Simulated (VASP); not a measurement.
Computed with vdW-DF-cx, VASP's PBE PAW potentials (set 64) (plane waves; VASP 6.6.1).

VASP ran on this input.

File POSCAR:
```
Rb
1
   -2.8188291635     2.8188291635     2.8188291635
    2.8188291635    -2.8188291635     2.8188291635
    2.8188291635     2.8188291635    -2.8188291635
Rb
1
Direct
  0.0000000000   0.0000000000   0.0000000000
```

**KPOINTS**
```
k-points along high-symmetry lines
15
Line-mode
Reciprocal
  0.000000   0.000000   0.000000 ! GAMMA
  0.500000  -0.500000   0.500000 ! H

  0.500000  -0.500000   0.500000 ! H
  0.000000  -0.000000   0.500000 ! N

  0.000000  -0.000000   0.500000 ! N
  0.000000   0.000000   0.000000 ! GAMMA

  0.000000   0.000000   0.000000 ! GAMMA
  0.250000   0.250000   0.250000 ! P

  0.250000   0.250000   0.250000 ! P
  0.500000  -0.500000   0.500000 ! H

  0.250000   0.250000   0.250000 ! P
  0.000000  -0.000000   0.500000 ! N
```

### INCAR
```
! general
SYSTEM    =  Rb
PREC      =  Accurate
ENCUT     =  520   ! plane-wave cut-off (eV)
LREAL     =  .False.   ! projection in real space or not
LASPH     =  .True.   ! aspherical one-centre terms
ICHARG    =  11   ! fixed density

! electronic loop
EDIFF     =  1E-7   ! SCF stop (eV)
NELM      =  100   ! most electronic steps
ALGO      =  Normal   ! blocked Davidson
LMAXMIX   =  4   ! l cut-off of mixed one-centre charges

! smearing
ISMEAR    =  0
SIGMA     =  0.05   ! width (eV)

! functional
GGA       =  CX
LUSE_VDW  =  .True.
AGGAC     =  0.0

! output
LWAVE     =  .False.
LCHARG    =  .False.
LORBIT    =  11   ! lm-projected
```

POTCAR, in this order: Rb_sv (PBE.64 set). Program: vasp_std. Read from the step before: CHGCAR.

What VASP printed:

**OSZICAR**
```
       N       E                     dE             d eps       ncg     rms          rms(c)
DAV:   1     0.508571571525E+02    0.50857E+02   -0.33716E+03  1440   0.818E+02
DAV:   2     0.386122289150E+01   -0.46996E+02   -0.45981E+02  1608   0.138E+02
DAV:   3     0.115690129106E+01   -0.27043E+01   -0.27019E+01  1792   0.395E+01
DAV:   4     0.106971954419E+01   -0.87182E-01   -0.87092E-01  2328   0.594E+00
DAV:   5     0.106830730806E+01   -0.14122E-02   -0.14118E-02  2016   0.502E-01
DAV:   6     0.106829128216E+01   -0.16026E-04   -0.16026E-04  2408   0.364E-02
DAV:   7     0.106829122764E+01   -0.54525E-07   -0.54553E-07  2184   0.227E-03
   1 F= 0.10682912E+01 E0= 0.10688060E+01  d E =-.102955E-02
```

### OUTCAR
```
 val. band max:        0.4450066770   @ k =   0.1071  -0.1071   0.5000

 cond. band min:       0.5046802209   @ k =   0.0893   0.0893   0.4107



 k-point     1 :       0.0000    0.0000    0.0000
  band No.  band energies     occupation
      1     -28.8389      2.00000
      2     -12.8782      2.00000
      3     -12.8782      2.00000
      4     -12.8782      2.00000
      5      -1.9357      2.00000
      6       3.7980      0.00000
      7       3.7980      0.00000
      8       3.7980      0.00000

 k-point     2 :       0.0357   -0.0357    0.0357
  band No.  band energies     occupation
      1     -28.8388      2.00000
      2     -12.8799      2.00000
      3     -12.8790      2.00000
      4     -12.8790      2.00000
      5      -1.9051      2.00000
      6       3.7597      0.00000
      7       3.7597      0.00000
      8       3.8171      0.00000

 k-point     3 :       0.0714   -0.0714    0.0714
  band No.  band energies     occupation
      1     -28.8384      2.00000
      2     -12.8849      2.00000
      3     -12.8815      2.00000
      4     -12.8815      2.00000
      5      -1.8139      2.00000
      6       3.6595      0.00000
      7       3.6595      0.00000
      8       3.8743      0.00000

 k-point     4 :       0.1071   -0.1071    0.1071
  band No.  band energies     occupation
      1     -28.8379      2.00000
      2     -12.8925      2.00000
      3     -12.8856      2.00000
      4     -12.8856      2.00000
      5      -1.6640      2.00000
      6       3.5287      0.00000
      7       3.5287      0.00000
      8       3.8533      0.00000

 k-point     5 :       0.1429   -0.1429    0.1429
  band No.  band energies     occupation
      1     -28.8372      2.00000
      2     -12.9018      2.00000
      3     -12.8910      2.00000
      4     -12.8910      2.00000
      5      -1.4587      2.00000
      6       3.3962      0.00000
      7       3.3962      0.00000
      8       3.4445      0.00000
...
```

The density is held fixed in this step, so its total energy and stress have no physical meaning. Rb is a metal: the space between the printed "val. band max" and "cond. band min" is no band gap, but comes from the spacing of the k-points along the lines, where a half-filled band crosses the Fermi level.

The compound is Rb in the bcc structure. It was relaxed first.
